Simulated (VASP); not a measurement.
# Cd2SeS (P-4m2) in VASP: G0W0 quasiparticle levels with PBE

Aim: the G0W0 quasiparticle levels of Cd2SeS with PBE.

Program: VASP 6.6.1. These are calculated values, not measurements. Logs are shortened: lines on timing, memory, paths and dates and some standing lists are left out, and cuts for length are marked.

## (1) The cell of the first run

The structure is tetragonal, space group P-4m2 (No. 115). The conventional cell has a = 4.248 Å, b = 4.248 Å, c = 6.001 Å, α = 90.00°, β = 90.00°, γ = 90.00°. S (site symmetry -4m2) has 4 Cd at 2.56 Å within 3.4 Å. Cd (site symmetry 2mm) has 2 S at 2.56 Å and 2 Se at 2.64 Å within 3.4 Å. Se (site symmetry -4m2) has 4 Cd at 2.64 Å within 3.5 Å.

## (2) G0W0 quasiparticle levels, PBE

The input, POSCAR:

```
Cd2SeS
1.0
    4.2477476704      0.0000000000      0.0000000000
    0.0000000000      4.2477476704      0.0000000000
    0.0000000000      0.0000000000      6.0010680105
S Cd Se
1 2 1
Direct
    0.0000000000      0.0000000000      0.0000000000
    0.0000000000      0.5000000000      0.7619663855
    0.5000000000      0.0000000000      0.2380336145
    0.5000000000      0.5000000000      0.5000000000
```

The input, INCAR.step1:

```
SYSTEM = Cd2SeS
ALGO = Normal
EDIFF = 1E-8
ENCUT = 500
GGA = PE
ISMEAR = 0
LASPH = .TRUE.
LCHARG = .FALSE.
LREAL = .FALSE.
LWAVE = .TRUE.
NELM = 100
PREC = Accurate
SIGMA = 0.01
```

The input, INCAR.step2:

```
SYSTEM = Cd2SeS
ALGO = Exact
EDIFF = 1E-8
ENCUT = 500
GGA = PE
ISMEAR = 0
ISTART = 1
LASPH = .TRUE.
LCHARG = .FALSE.
LOPTICS = .TRUE.
LREAL = .FALSE.
LWAVE = .TRUE.
NBANDS = 341
NELM = 1
PREC = Accurate
SIGMA = 0.01
```

The input, INCAR.step3:

```
SYSTEM = Cd2SeS
ALGO = EVGW0
EDIFF = 1E-8
ENCUT = 500
ENCUTGW = 120.0
GGA = PE
ISMEAR = 0
ISTART = 1
LASPH = .TRUE.
LCHARG = .FALSE.
LREAL = .FALSE.
LWAVE = .FALSE.
NBANDS = 341
NBANDSGW = 26
NELMGW = 1
NOMEGA = 96
OMEGAMAX = 20
PREC = Accurate
PRECFOCK = Fast
SIGMA = 0.01
```

The input, KPOINTS:

```
k-points
0
G
  4 4 2
  0 0 0
```

Potentials or basis: VASP PAW PBE potentials, release 64 (S_GW, Cd_GW, Se_GW).

Launch:

```console
cat potpaw_PBE.64/S_GW/POTCAR potpaw_PBE.64/Cd_GW/POTCAR potpaw_PBE.64/Se_GW/POTCAR > POTCAR
cp INCAR.step1 INCAR
mpirun -np 1 vasp_std > vasp.out
cp INCAR.step2 INCAR
mpirun -np 1 vasp_std > vasp.out
cp INCAR.step3 INCAR
mpirun -np 1 vasp_std > vasp.out
```

OUTCAR:

```text
SYSTEM = Cd2SeS
   EDIFF = 1E-8
   ENCUT = 500
   ENCUTGW = 120.0
   GGA = PE
   ISMEAR = 0
   ISTART = 1
   LASPH = .TRUE.
   LREAL = .FALSE.
   NELMGW = 1
   PREC = Accurate
   PRECFOCK = Fast

 ion  position               nearest neighbor table
   1  0.000  0.000  0.000-   2 2.56   3 2.56   2 2.56   3 2.56
   2  0.000  0.500  0.762-   1 2.56   1 2.56   4 2.64   4 2.64
   3  0.500  0.000  0.238-   1 2.56   1 2.56   4 2.64   4 2.64
   4  0.500  0.500  0.500-   2 2.64   3 2.64   3 2.64   2 2.64

  LATTYP: Found a simple tetragonal cell.
 ALAT       =     4.2477476704
 C/A-ratio  =     1.4127647111

  Lattice vectors:

 A1 = (   4.2477476704,   0.0000000000,   0.0000000000)
 A2 = (   0.0000000000,   4.2477476704,   0.0000000000)
 A3 = (   0.0000000000,   0.0000000000,   6.0010680105)

Analysis of symmetry for initial positions (statically):
=====================================================================
 Subroutine PRICEL returns:
 Original cell was already a primitive cell.

 Routine SETGRP: Setting up the symmetry group for a
 simple tetragonal supercell.

 Subroutine GETGRP returns: Found  8 space group operations
 (whereof  8 operations were pure point group operations)
 out of a pool of 16 trial point group operations.

The static configuration has the point symmetry D_2d.

Analysis of symmetry for dynamics (positions and initial velocities):
=====================================================================
 Subroutine PRICEL returns:
 Original cell was already a primitive cell.

 Routine SETGRP: Setting up the symmetry group for a
 simple tetragonal supercell.

 Subroutine GETGRP returns: Found  8 space group operations
 (whereof  8 operations were pure point group operations)
 out of a pool of 16 trial point group operations.

The dynamic configuration has the point symmetry D_2d.

 Subroutine INISYM returns: Found  8 space group operations
 (whereof  8 operations are pure point group operations),
 and found     1 'primitive' translations

----------------------------------------------------------------------------------------

                                     Primitive cell

  volume of cell :     108.2794

  direct lattice vectors                    reciprocal lattice vectors
     4.247747670  0.000000000  0.000000000     0.235418880  0.000000000  0.000000000
     0.000000000  4.247747670  0.000000000     0.000000000  0.235418880  0.000000000
     0.000000000  0.000000000  6.001068011     0.000000000  0.000000000  0.166637005

  length of vectors
     4.247747670  4.247747670  6.001068011     0.235418880  0.235418880  0.166637005

  position of ions in fractional coordinates (direct lattice)
     0.000000000  0.000000000  0.000000000
     0.000000000  0.500000000  0.761966386
     0.500000000  0.000000000  0.238033614
     0.500000000  0.500000000  0.500000000

  ion indices of the primitive-cell ions
   primitive index   ion index
                 1           1
                 2           2
                 3           3
                 4           4

----------------------------------------------------------------------------------------

 KPOINTS: k-points

Automatic generation of k-mesh.
 Grid dimensions read from file:
 generate k-points for:    4    4    2

 Generating k-lattice:

  Cartesian coordinates                     Fractional coordinates (reciprocal lattice)
     0.058854720  0.000000000  0.000000000     0.250000000  0.000000000  0.000000000
     0.000000000  0.058854720  0.000000000     0.000000000  0.250000000  0.000000000
     0.000000000  0.000000000  0.083318502     0.000000000  0.000000000  0.500000000

  Length of vectors
     0.058854720  0.058854720  0.083318502

  Shift w.r.t. Gamma in fractional coordinates (k-lattice)
     0.000000000  0.000000000  0.000000000

 Subroutine IBZKPT returns following result:
 ===========================================

 Found     12 irreducible k-points:

 Following reciprocal coordinates:
            Coordinates               Weight
  0.000000  0.000000  0.000000      1.000000
  0.250000  0.000000  0.000000      4.000000
  0.500000  0.000000  0.000000      2.000000
  0.250000  0.250000  0.000000      4.000000
  0.500000  0.250000  0.000000      4.000000
  0.500000  0.500000  0.000000      1.000000
  0.000000  0.000000  0.500000      1.000000
  0.250000  0.000000  0.500000      4.000000
  0.500000  0.000000  0.500000      2.000000
  0.250000  0.250000  0.500000      4.000000
  0.500000  0.250000  0.500000      4.000000
  0.500000  0.500000  0.500000      1.000000
   k-points           NKPTS =     12   k-points in BZ     NKDIM =     32   number of bands    NBANDS=    341
   number of dos      NEDOS =    301   number of ions     NIONS =      4
   total plane-waves  NPLWV =  49152
   dimension x,y,z NGX =    32 NGY =   32 NGZ =   48
   dimension x,y,z NGXF=    64 NGYF=   64 NGZF=   96
   ions per type =               1   2   1
   NGX,Y,Z   is equivalent  to a cutoff of  12.52, 12.52, 13.30 a.u.
   NGXF,Y,Z  is equivalent  to a cutoff of  25.05, 25.05, 26.59 a.u.
 SYSTEM =  Cd2SeS
   PREC   = accura    normal or accurate (medium, high low for compatibility)
   ISTART =      1    job   : 0-new  1-cont  2-samecut
   ICHARG =      0    charge: 1-file 2-atom 10-const
   ISPIN  =      1    spin polarized calculation?
   LNONCOLLINEAR =      F non collinear calculations
   LSORBIT =      F    spin-orbit coupling
   LASPH  =      T    aspherical Exc in radial PAW
   ENCUT  =  500.0 eV  36.75 Ry    6.06 a.u.   7.74  7.74 10.94*2*pi/ulx,y,z
   NELM   =     60;   NELMIN=  2; NELMDL=  0     # of ELM steps
   EDIFF  = 0.1E-07   stopping-criterion for ELM
   LREAL  =      F    real-space projection
   EDIFFG = 0.1E-06   stopping-criterion for IOM
   NSW    =      0    number of steps for IOM
   IBRION =     -1    ionic relax: 0-MD 1-quasi-New 2-CG
   NFREE  =      0    steps in history (QN), initial steepest desc. (CG)
   ISIF   =      0    stress and relaxation
   ISYM   =      3    0-nonsym 1-usesym 2-fastsym
   POTIM  = 0.5000    time-step for ionic-motion
   TEBEG  =    0.0;   TEEND  =   0.0 temperature during run
   PSTRESS=    0.0 pullay stress
   NELECT =      36.0000    total number of electrons
   NUPDOWN=      -1.0000    fix difference up-down
   EMIN   =  10.00;   EMAX   =-10.00  energy-range for DOS
   EFERMI =   0.00;   METHOD = LEGACY
   ISMEAR =     0;   SIGMA  =   0.01  broadening in eV -4-tet -1-fermi 0-gaus
   EFERMI_NEDOS =   21; number of points for ismear=-14 and -15
   IALGO  =     38    algorithm
   IMIX   =      4    mixing-type and parameters
     AMIX     =   0.40;   BMIX     =  1.00
     AMIX_MAG =   1.60;   BMIX_MAG =  1.00
  volume/ion in A,a.u.               =      27.07       182.68
  Fermi-wavevector in a.u.,A,eV,Ry     =   1.134123  2.143183 17.500304  1.286236
  Thomas-Fermi vector in A             =   2.270827
   LORBIT       =      0    0 simple, 1 ext, 2 COOP (PROOUT), +10 PAW based schemes
   GGA     = PE    functional components
   LHFCALC =     T    Hartree Fock is set to
   PRECFOCK=fast      Normal, Fast or Accurate (Low or Medium for compatibility)
   ENCUT4O =  -1.0   cutoff for four orbital integrals eV
   NKREDX  =     1    reduce k-point grid by
   NKREDY  =     1    reduce k-point grid by
   NKREDZ  =     1    reduce k-point grid by
   AEXX    =    1.0000 exact exchange contribution
   HFSCREEN=    0.0000 screening length (either q_TF or 0.3 A-1)
   HFSCREENC=   0.0000 screening length for correlation (either q_TF or 0.3 A-1)
   ENCUTFOCK=  -1.0 apply spherical cutoff to Coloumb kernel
   IVDW    =     0    specifies the selected vdW correction
   LEPSILON=     F    determine dielectric tensor
   LRPA    =     F    only Hartree local field effects (RPA)
   LRPAFORCE           =     F    calculate RPA forces
   ENCUTGW             = 120.0    cutoff for response function in eV
   ENCUTGWSOFT         =  96.0    soft cutoff for Coulomb kernel in GW response function in eV
   ENCUTLF             =  -1.0    cutoff for local field effects
   NELMGW              =     1    number of iterations in solving QP/BSE equation
   NELMHF              =     1    number of iterations in the inner HF iteration
   NKREDLFX            =     1    NKREDLFY  =   1   NKREDLFZ  =   1
 non-spin polarized calculation
 Gauss-broadening in eV      SIGMA  =   0.01
  energy-cutoff  :      500.00
  volume of cell :      108.28
 maximum number of plane-waves:      2768
 NGX is ok and might be reduce to    32
  NGX = 18; NGY = 18; NGZ = 28
   NGX = 15   NGY = 15   NGZ = 21
 maximum number of plane-waves:       332
 NGX is ok and might be reduce to    18

 QP shifts <psi_nk| G(iteration)W_0 |psi_nk>: iteration 1
 for sc-GW calculations column KS-energies equals QP-energies in previous step
 and V_xc(KS)=  KS-energies - (<T + V_ion + V_H > + <T+V_H+V_ion>^1  + <V_x>^1)

 k-point   1 :       0.0000    0.0000    0.0000
  band No.  KS-energies  QP-energies   sigma(KS)   V_xc(KS)     V^pw_x(r,r')   Z            occupation Imag(sigma)

      1     -10.1819     -10.4710     -13.1337     -12.6561     -20.2204       0.6054       2.0000       1.0228
      2      -9.6816     -10.0523     -13.9984     -13.4109     -20.9131       0.6312       2.0000       0.9541
      3      -5.6098      -7.2715     -17.6519     -15.1833     -22.9304       0.6732       2.0000       0.1667
      4      -5.6098      -7.2715     -17.6519     -15.1833     -22.9304       0.6732       2.0000       0.1667
      5      -5.6058      -7.2673     -17.6518     -15.1853     -22.9327       0.6736       2.0000       0.1682
      6      -5.4158      -7.1318     -17.5772     -15.0557     -22.7196       0.6805       2.0000       0.1427
[... 18 lines left out ...]
     25      11.2034      11.2721      -9.3251      -9.4230      -4.1602       0.7020       0.0000      -0.2700
     26      12.4436      12.6430      -9.8971     -10.1856      -4.1746       0.6909       0.0000      -0.3827

 k-point   2 :       0.2500    0.0000    0.0000
  band No.  KS-energies  QP-energies   sigma(KS)   V_xc(KS)     V^pw_x(r,r')   Z            occupation Imag(sigma)

      1     -10.0456     -10.3592     -13.3259     -12.8125     -20.3261       0.6107       2.0000       1.0082
      2      -9.6916     -10.0568     -13.9851     -13.4063     -20.9219       0.6311       2.0000       0.9562
      3      -5.5716      -7.2398     -17.7003     -15.2258     -22.9758       0.6741       2.0000       0.1650
      4      -5.5477      -7.2214     -17.7122     -15.2319     -22.9802       0.6748       2.0000       0.1642
      5      -5.4811      -7.1256     -17.5197     -15.0842     -22.7550       0.6752       2.0000       0.1742
      6      -5.4380      -7.1409     -17.7265     -15.2190     -22.9413       0.6791       2.0000       0.1540
[... 18 lines left out ...]
     25      10.4948      10.5292      -8.9800      -9.0279      -4.2796       0.7163       0.0000      -0.1928
     26      10.8487      11.0693      -9.5023      -9.8138      -4.4190       0.7081       0.0000      -0.2251

 k-point   3 :       0.5000    0.0000    0.0000
  band No.  KS-energies  QP-energies   sigma(KS)   V_xc(KS)     V^pw_x(r,r')   Z            occupation Imag(sigma)

      1      -9.8263     -10.2192     -13.4708     -12.8542     -20.0584       0.6373       2.0000       0.9836
      2      -9.7810     -10.0972     -14.0429     -13.5311     -21.3175       0.6178       2.0000       0.9731
      3      -5.4971      -7.1707     -17.7831     -15.3061     -23.0561       0.6757       2.0000       0.1604
      4      -5.4903      -7.1912     -17.7527     -15.2445     -22.9833       0.6781       2.0000       0.1568
      5      -5.4683      -7.1568     -17.7768     -15.2832     -23.0358       0.6772       2.0000       0.1583
      6      -5.4541      -7.1593     -17.8645     -15.3491     -23.1160       0.6779       2.0000       0.1567
[... 234 lines left out ...]
      1      -9.7617     -10.1647     -13.5779     -12.9504     -20.1433       0.6422       2.0000       0.9768
      2      -9.7207     -10.0450     -14.1429     -13.6240     -21.4022       0.6249       2.0000       0.9700
      3      -5.4786      -7.1746     -17.7731     -15.2707     -23.0141       0.6778       2.0000       0.1560
      4      -5.4786      -7.1746     -17.7731     -15.2707     -23.0141       0.6778       2.0000       0.1560
      5      -5.4490      -7.1455     -17.8072     -15.3063     -23.0460       0.6784       2.0000       0.1557
      6      -5.4238      -7.1230     -17.8658     -15.3610     -23.1261       0.6784       2.0000       0.1550
[... 18 lines left out ...]
     25      10.2877      10.4384      -9.4227      -9.6345      -4.6222       0.7121       0.0000      -0.1929
     26      10.3090      10.4258      -9.2425      -9.4060      -4.4725       0.7141       0.0000      -0.1859

 k-point  12 :       0.5000    0.5000    0.5000
  band No.  KS-energies  QP-energies   sigma(KS)   V_xc(KS)     V^pw_x(r,r')   Z            occupation Imag(sigma)

      1      -9.7004     -10.1231     -13.6872     -13.0380     -20.2182       0.6510       2.0000       0.9723
      2      -9.6634      -9.9995     -14.2399     -13.7096     -21.4793       0.6336       2.0000       0.9668
      3      -5.4368      -7.1645     -17.9090     -15.3705     -23.1494       0.6806       2.0000       0.1488
      4      -5.4145      -7.1111     -17.7501     -15.2521     -22.9642       0.6792       2.0000       0.1536
      5      -5.4145      -7.1111     -17.7501     -15.2521     -22.9642       0.6792       2.0000       0.1536
      6      -5.3671      -7.0895     -17.9723     -15.4407     -23.2257       0.6803       2.0000       0.1470
[... 18 lines left out ...]
     25      10.0059       9.9914      -8.3392      -8.3195      -3.9395       0.7326       0.0000      -0.1505
     26      10.0059       9.9914      -8.3392      -8.3195      -3.9395       0.7326       0.0000      -0.1505
```

It took 29 min on 1 thread of Intel Xeon Platinum 8488C (Sapphire Rapids), shared host; peak memory 2.2 GiB.

What came out:

- Quasiparticle gap: 1.41 eV
- Least direct quasiparticle gap: 1.41 eV
- Band gap of the starting levels on the mesh: 0.76 eV
- Least direct gap of the starting levels on the mesh: 0.76 eV

Caveat: the k points lie up to 0.52 Å⁻¹ apart; bands, screening cutoff and mesh are small and nothing is extrapolated, so the quasiparticle values aren't converged.
